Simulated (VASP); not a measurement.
A convergence study with VASP on SnSe2 (atoms displaced from the space group 164 structure): one setting is varied, all else stays as given below, so the limit is that of these other settings. The cell's lengths are 1 % over those of the tabulated start and one atom is moved, so it is off equilibrium.

```yaml
crystal:
  lattice:
    - [1.92405, -3.33255, 0.00000]
    - [1.92405, 3.33255, 0.00000]
    - [0.00000, 0.00000, 6.20140]
  atoms:
    - { symbol: Sn, position: [0.00000, 0.00000, 0.00000] }
    - { symbol: Se, position: [0.33333, 0.66667, 0.25000] }
    - { symbol: Se, position: [0.68241, 0.34908, 0.75000] }
```

Method: PBE GGA, VASP's PBE PAW potentials (set 64) (plane waves; VASP). The tightest run used: 1000 eV cut-off, 8×8×4 Γ-centred mesh, Gaussian smearing of 0.050 eV, potentials Sn_d Se.

Problem. The settings run are ENCUT = 150; ENCUT = 200; ENCUT = 250; ENCUT = 300; ENCUT = 350; ENCUT = 400; ENCUT = 450; ENCUT = 500; ENCUT = 550; ENCUT = 600; ENCUT = 650; ENCUT = 700; ENCUT = 750; ENCUT = 800; ENCUT = 850; ENCUT = 1000. From which on does the stress (every component) stay within 0.5 GPa of the tightest run?

Solution. From ENCUT = 250 on: it is off by 0.19 there and by no more than 0.5 in any finer run, while ENCUT = 200 is off by 7.16.
```tsv
setting	E (eV/atom)	pressure (GPa)	largest force (eV/Å)	plane waves	difference judged (GPa)
ENCUT = 150	-2.6884	-81.59	0.459	342	84.78
ENCUT = 200	-3.8946	-4.01	0.543	537	7.16
ENCUT = 250	-3.9355	2.96	0.521	726	0.19
ENCUT = 300	-3.9363	2.97	0.519	966	0.17
ENCUT = 350	-3.9364	2.96	0.519	1196	0.18
ENCUT = 400	-3.9370	3.08	0.518	1466	0.06
ENCUT = 450	-3.9371	3.12	0.518	1762	0.02
ENCUT = 500	-3.9370	3.12	0.518	2048	0.02
ENCUT = 550	-3.9370	3.12	0.518	2364	0.02
ENCUT = 600	-3.9370	3.13	0.518	2683	0.01
ENCUT = 650	-3.9371	3.14	0.518	3020	0.00
ENCUT = 700	-3.9371	3.13	0.518	3381	0.00
ENCUT = 750	-3.9371	3.14	0.518	3736	0.00
ENCUT = 800	-3.9371	3.14	0.518	4109	0.00
ENCUT = 850	-3.9371	3.14	0.518	4498	0.00
ENCUT = 1000	-3.9371	3.14	0.518	5734	0.00
```

Left out are rungs that failed or repeat a setting and relaxations that didn't move; long series are thinned to 24 rows.

The compound is SnSe2 in the 1T layered structure. The cell was not relaxed at this level, it is distorted from the ideal structure.
